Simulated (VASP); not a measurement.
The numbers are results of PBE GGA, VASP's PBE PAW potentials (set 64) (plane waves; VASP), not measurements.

VASP input:

File KPOINTS:
```
k-points along high-symmetry lines
10
Line-mode
Reciprocal
  0.000000   0.000000   0.000000 ! GAMMA
  0.000000   0.500000   0.000000 ! M

  0.000000   0.500000   0.000000 ! M
 -0.333333   0.666667   0.000000 ! K

 -0.333333   0.666667   0.000000 ! K
  0.000000   0.000000   0.000000 ! GAMMA

  0.000000   0.000000   0.000000 ! GAMMA
  0.000000   0.000000   0.500000 ! A

  0.000000   0.000000   0.500000 ! A
  0.000000   0.500000   0.500000 ! L

  0.000000   0.500000   0.500000 ! L
 -0.333333   0.666667   0.500000 ! H

 -0.333333   0.666667   0.500000 ! H
  0.000000   0.000000   0.500000 ! A

  0.000000   0.500000   0.500000 ! L
  0.000000   0.500000   0.000000 ! M

 -0.333333   0.666667   0.500000 ! H
 -0.333333   0.666667   0.000000 ! K
```

### INCAR
```
LREAL = .False.   # projection in real space or not
LASPH = .True.   # aspherical one-centre terms
PREC = Accurate
LMAXMIX = 6   # l cut-off of mixed one-centre charges
GGA = PE
LCHARG = .False.
LWAVE = .False.
ALGO = Normal   # blocked Davidson
EDIFF = 1E-7
LORBIT = 11   # lm-projected
ICHARG = 11   # fixed density
ENCUT = 520
SIGMA = 0.05   # width (eV)
ISMEAR = 0   # Gaussian
SYSTEM = Re
NELM = 100   # most electronic steps
```

**POSCAR**
```
Re
1
    1.3861877979    -2.4009475788    -0.0000000000
    1.3861877979     2.4009475788     0.0000000000
   -0.0000000000     0.0000000000     4.4855345735
Re
2
Direct
  0.3333330000   0.6666670000   0.2500000000
  0.6666670000   0.3333330000   0.7500000000
```

POTCAR, in this order: Re (PBE.64 set). Program: vasp_std. Read from the step before: CHGCAR.

The run wrote:

### OSZICAR
```
...
DAV:  12    -0.273467740095E+02   -0.23024E+01   -0.30558E+01  2126   0.233E+00
DAV:  13    -0.246841883674E+02    0.26626E+01   -0.11725E+01  1943   0.318E+00
DAV:  14    -0.246991802086E+02   -0.14992E-01   -0.10125E-08  1778   0.765E-04
DAV:  15    -0.256244056309E+02   -0.92523E+00   -0.88723E+00  1659   0.319E-01
DAV:  16    -0.260131447287E+02   -0.38874E+00   -0.24880E+01  1563   0.169E+00
DAV:  17    -0.247179172147E+02    0.12952E+01   -0.13968E+01  1527   0.259E+00
DAV:  18    -0.453703614205E+02   -0.20652E+02   -0.20642E+02  1479   0.235E-01
DAV:  19    -0.247026145458E+02    0.20668E+02   -0.20364E+01  1434   0.280E+00
DAV:  20    -0.247250245791E+02   -0.22410E-01   -0.12059E-03  1435   0.146E-02
DAV:  21    -0.249055385709E+02   -0.18051E+00   -0.18051E+00  1450   0.790E-01
DAV:  22    -0.247223295238E+02    0.18321E+00   -0.84880E+00  1412   0.317E+00
DAV:  23    -0.247223435391E+02   -0.14015E-04   -0.14016E-04  1416   0.164E-02
DAV:  24    -0.365043966625E+02   -0.11782E+02   -0.11749E+02  1419   0.388E-03
DAV:  25    -0.247060397339E+02    0.11798E+02   -0.25640E+01  1381   0.556E+00
DAV:  26    -0.247163222178E+02   -0.10282E-01   -0.95142E-02  1369   0.183E-01
DAV:  27    -0.247164658338E+02   -0.14362E-03   -0.14216E-03  1360   0.410E-02
DAV:  28    -0.247385123878E+02   -0.22047E-01   -0.63850E-05  1333   0.532E-03
DAV:  29    -0.247404044975E+02   -0.18921E-02   -0.18921E-02  1324   0.339E-01
DAV:  30    -0.247407160661E+02   -0.31157E-03   -0.31347E-03  1320   0.244E-02
DAV:  31    -0.247407283927E+02   -0.12327E-04   -0.12345E-04  1281   0.483E-03
DAV:  32    -0.259282572043E+02   -0.11875E+01   -0.49040E+00  1236   0.250E-03
DAV:  33    -0.207274324134E+03   -0.18135E+03   -0.18428E+03  1217   0.486E+00
DAV:  34    -0.849910870988E+02    0.12228E+03   -0.62299E+02  1208   0.661E+00
DAV:  35    -0.247188339659E+02    0.60272E+02   -0.10837E+01  1175   0.370E+00
DAV:  36    -0.247197179289E+02   -0.88396E-03   -0.87913E-03  1180   0.110E-01
DAV:  37    -0.255082895773E+02   -0.78857E+00   -0.76530E+00  1218   0.171E-02
DAV:  38    -0.604091930775E+02   -0.34901E+02   -0.36682E+02  1201   0.289E+00
DAV:  39    -0.384855523636E+02    0.21924E+02   -0.16169E+02  1190   0.672E+00
DAV:  40    -0.443825804601E+02   -0.58970E+01   -0.22019E+02  1175   0.639E+00
DAV:  41    -0.152820569082E+04   -0.14838E+04   -0.15049E+04  1169   0.361E+00
DAV:  42    -0.218387501148E+03    0.13098E+04   -0.19840E+03  1185   0.921E+00
DAV:  43    -0.247112341749E+02    0.19368E+03   -0.15907E+01  1152   0.587E+00
DAV:  44    -0.382086780091E+05   -0.38184E+05   -0.38184E+05  1170   0.439E-01
DAV:  45    -0.263738710203E+05    0.11835E+05   -0.26354E+05  1164   0.927E+00
DAV:  46    -0.246596257603E+02    0.26349E+05   -0.35687E+01  1123   0.119E+01
DAV:  47    -0.154823471690E+04   -0.15236E+04   -0.15191E+04  1164   0.242E-01
DAV:  48    -0.667606169132E+02    0.14815E+04   -0.47319E+02  1122   0.116E+01
DAV:  49    -0.915741647303E+02   -0.24814E+02   -0.69425E+02  1138   0.926E+00
DAV:  50    -0.486450474340E+02    0.42929E+02   -0.29032E+02  1132   0.146E+01
DAV:  51    -0.491822076767E+02   -0.53716E+00   -0.26604E+02  1129   0.672E+00
DAV:  52    -0.352060761280E+03   -0.30288E+03   -0.33096E+03  1123   0.107E+01
DAV:  53    -0.995187581619E+04   -0.95998E+04   -0.99318E+04  1140   0.165E+01
DAV:  54    -0.107159221046E+05   -0.76405E+03   -0.10696E+05  1131   0.127E+01
DAV:  55    -0.245897174856E+02    0.10691E+05   -0.65658E+01  1099   0.221E+01
DAV:  56    -0.501347338342E+06   -0.50132E+06   -0.50132E+06  1134   0.762E-01
DAV:  57    -0.665389081422E+04    0.49469E+06   -0.66381E+04  1128   0.264E+01
DAV:  58    -0.570289856878E+03    0.60836E+04   -0.55775E+03  1097   0.382E+01
DAV:  59    -0.819023930518E+03   -0.24873E+03   -0.80254E+03  1119   0.266E+01
DAV:  60    -0.910370081801E+04   -0.82847E+04   -0.90901E+04  1110   0.396E+01
DAV:  61    -0.679725534023E+04    0.23064E+04   -0.67861E+04  1104   0.369E+01
DAV:  62    -0.659267983227E+03    0.61380E+04   -0.64565E+03  1091   0.394E+01
DAV:  63    -0.171364128586E+05   -0.16477E+05   -0.17097E+05  1104   0.129E+01
DAV:  64    -0.653669218550E+04    0.10600E+05   -0.65183E+04  1101   0.587E+01
DAV:  65    -0.199660328899E+05   -0.13429E+05   -0.19964E+05  1098   0.614E+01
DAV:  66    -0.884767916990E+05   -0.68511E+05   -0.88478E+05  1085   0.732E+01
DAV:  67    -0.180136368604E+05    0.70463E+05   -0.18006E+05  1082   0.471E+01
DAV:  68    -0.127892746643E+05    0.52244E+04   -0.12596E+05  1101   0.284E+01
DAV:  69    -0.189303325284E+05   -0.61411E+04   -0.18837E+05  1098   0.708E+01
DAV:  70    -0.698383102836E+05   -0.50908E+05   -0.69836E+05  1091   0.698E+01
DAV:  71    -0.773210375701E+05   -0.74827E+04   -0.77222E+05  1113   0.538E+01
DAV:  72    -0.659315010977E+06   -0.58199E+06   -0.65933E+06  1092   0.837E+01
DAV:  73    -0.282804269487E+07   -0.21687E+07   -0.28276E+07  1101   0.862E+01
DAV:  74    -0.710143746257E+07   -0.42734E+07   -0.71015E+07  1107   0.798E+01
DAV:  75    -0.552502616894E+08   -0.48149E+08   -0.55250E+08  1101   0.978E+01
DAV:  76    -0.145669735516E+08    0.40683E+08   -0.14567E+08  1098   0.830E+01
DAV:  77    -0.612638572125E+07    0.84406E+07   -0.61263E+07  1101   0.895E+01
DAV:  78    -0.186784374953E+08   -0.12552E+08   -0.18678E+08  1083   0.991E+01
DAV:  79    -0.170218681836E+08    0.16566E+07   -0.17022E+08  1073   0.838E+01
DAV:  80    -0.485419042200E+07    0.12168E+08   -0.48541E+07  1080   0.573E+01
DAV:  81    -0.508164747802E+08   -0.45962E+08   -0.50816E+08  1089   0.749E+01
DAV:  82    -0.143752189331E+08    0.36441E+08   -0.14375E+08  1074   0.936E+01
DAV:  83    -0.205299482431E+08   -0.61547E+07   -0.20530E+08  1083   0.777E+01
DAV:  84    -0.218891011181E+08   -0.13592E+07   -0.21889E+08  1083   0.969E+01
DAV:  85    -0.702077593567E+07    0.14868E+08   -0.70208E+07  1083   0.974E+01
DAV:  86    -0.608890671324E+07    0.93187E+06   -0.60889E+07  1077   0.100E+02
DAV:  87    -0.286830089491E+08   -0.22594E+08   -0.28683E+08  1083   0.954E+01
DAV:  88    -0.468155759474E+08   -0.18133E+08   -0.46816E+08  1077   0.105E+02
DAV:  89    -0.620252229214E+07    0.40613E+08   -0.62026E+07  1055   0.989E+01
DAV:  90    -0.509130100225E+07    0.11112E+07   -0.50912E+07  1077   0.457E+01
DAV:  91    -0.367979717219E+07    0.14115E+07   -0.36797E+07  1077   0.763E+01
DAV:  92    -0.251729058726E+07    0.11625E+07   -0.25173E+07  1083   0.824E+01
DAV:  93    -0.700950893383E+07   -0.44922E+07   -0.70095E+07  1077   0.103E+02
DAV:  94    -0.492705645813E+07    0.20825E+07   -0.49270E+07  1080   0.907E+01
DAV:  95    -0.245566538197E+08   -0.19630E+08   -0.24555E+08  1083   0.894E+01
DAV:  96    -0.200829788404E+08    0.44737E+07   -0.20083E+08  1083   0.107E+02
DAV:  97    -0.344594224146E+07    0.16637E+08   -0.34460E+07  1071   0.108E+02
DAV:  98    -0.517023990203E+08   -0.48256E+08   -0.51702E+08  1083   0.819E+01
DAV:  99    -0.169904701876E+08    0.34712E+08   -0.16991E+08  1077   0.107E+02
DAV: 100    -0.480212845752E+08   -0.31031E+08   -0.48021E+08  1083   0.951E+01
   1 F= -.48021285E+08 E0= -.48021285E+08  d E =-.363665E-02
```

**stdout**
```
...
 -----------------------------------------------------------------------------
|                                                                             |
|           W    W    AA    RRRRR   N    N  II  N    N   GGGG   !!!           |
|           W    W   A  A   R    R  NN   N  II  NN   N  G    G  !!!           |
|           W    W  A    A  R    R  N N  N  II  N N  N  G       !!!           |
|           W WW W  AAAAAA  RRRRR   N  N N  II  N  N N  G  GGG   !            |
|           WW  WW  A    A  R   R   N   NN  II  N   NN  G    G                |
|           W    W  A    A  R    R  N    N  II  N    N   GGGG   !!!           |
|                                                                             |
|     The electronic self-consistency was not achieved in the given           |
|     number of steps (NELM). The forces and other quantities evaluated       |
|     might not be reliable so examine the results carefully. If you find     |
|     spurious results, we suggest increasing NELM, if you were close to      |
|     convergence or switching to a different ALGO or adjusting the           |
|     density mixing parameters otherwise.                                    |
|                                                                             |
 -----------------------------------------------------------------------------

 -----------------------------------------------------------------------------
|                                                                             |
|           W    W    AA    RRRRR   N    N  II  N    N   GGGG   !!!           |
|           W    W   A  A   R    R  NN   N  II  NN   N  G    G  !!!           |
|           W    W  A    A  R    R  N N  N  II  N N  N  G       !!!           |
|           W WW W  AAAAAA  RRRRR   N  N N  II  N  N N  G  GGG   !            |
|           WW  WW  A    A  R   R   N   NN  II  N   NN  G    G                |
|           W    W  A    A  R    R  N    N  II  N    N   GGGG   !!!           |
|                                                                             |
|     Your highest band is occupied at some k-points! Unless you are          |
|     performing a calculation for an insulator or semiconductor, without     |
|     unoccupied bands, you have included TOO FEW BANDS!! Please increase     |
|     the parameter NBANDS in file INCAR to ensure that the highest band      |
|     is unoccupied at all k-points. It is always recommended to include      |
|     a few unoccupied bands to accelerate the convergence of                 |
|     molecular-dynamics runs (even for insulators or semiconductors),        |
|     since the presence of unoccupied bands improves wavefunction            |
|     prediction and helps to suppress 'band-crossings'.                      |
|                                                                             |
 -----------------------------------------------------------------------------

   1 F= -.48021285E+08 E0= -.48021285E+08  d E =-.363665E-02
```

Convergence was not reached: the Davidson iterations diverged, and the energy ran off to huge negative values. The bands and occupations at the end of this run can't be trusted.

The k-points lie along lines and don't sample the whole zone evenly, and the density is held fixed, so the total energy and stress of this step wouldn't be usable even if it had converged. The fixed density doesn't explain the runaway energy.

The crystal is elemental Re in the hcp structure. It was relaxed first. VASP warned that the highest band is occupied, but after such a divergence the warning alone doesn't show that there are too few bands.
